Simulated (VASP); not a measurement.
Here is the system:

```
CELL_PARAMETERS angstrom
      0.00000     2.46769     2.46769
      2.46769     0.00000     2.46769
      2.46769     2.46769     0.00000
ATOMIC_POSITIONS crystal
  Eu 0.00000 0.00000 0.00000
  O  0.50000 0.50000 0.50000
```

All values below come from r2SCAN meta-GGA, VASP's PBE PAW potentials (set 64) (plane waves; VASP). Numerical set-up: 600 eV cut-off, 8×8×8 Γ-centred mesh, Gaussian smearing of 0.050 eV, potentials Eu_2 O.

The 4f electrons are frozen in the core of the lanthanide potential, so 4f levels, which can set the real gap, and their magnetism are missing. Energy and stress use the plane-wave basis of the starting cell.

Problem. The ions, cell shape and volume at an external pressure of 10.0 GPa are relaxed. Give the cell that the relaxation ends in.

Solution. 
```
CELL_PARAMETERS angstrom
      0.00000     2.41103     2.41103
      2.41103     0.00000     2.41103
      2.41103     2.41103     0.00000
ATOMIC_POSITIONS crystal
  Eu 0.00000 0.00000 0.00000
  O  0.50000 0.50000 0.50000
```
Space group Fm-3m (225), at a tolerance of 0.03 Å.

Problem. How do energy and volume change from the first to the last step?

Solution. The energy (σ→0) changes by +29.9 meV/atom and the volume by -6.7 %, in 4 ionic steps.

| step | E(σ→0) (eV) | max force (eV/Å) | pressure (GPa) | volume (Å³) |
|---|---|---|---|---|
| 1 | -40.2314 | 0.000 | -0.21 | 30.05 |
| 2 | -39.9666 | 0.000 | 24.55 | 26.08 |
| 3 | -40.1747 | 0.000 | 9.67 | 28.08 |
| 4 | -40.1716 | 0.000 | 9.97 | 28.03 |

The compound is EuO in the rock salt structure. This run relaxes it under an external pressure of 10 GPa. Symmetry was kept, so distortions that lower it aren't found.
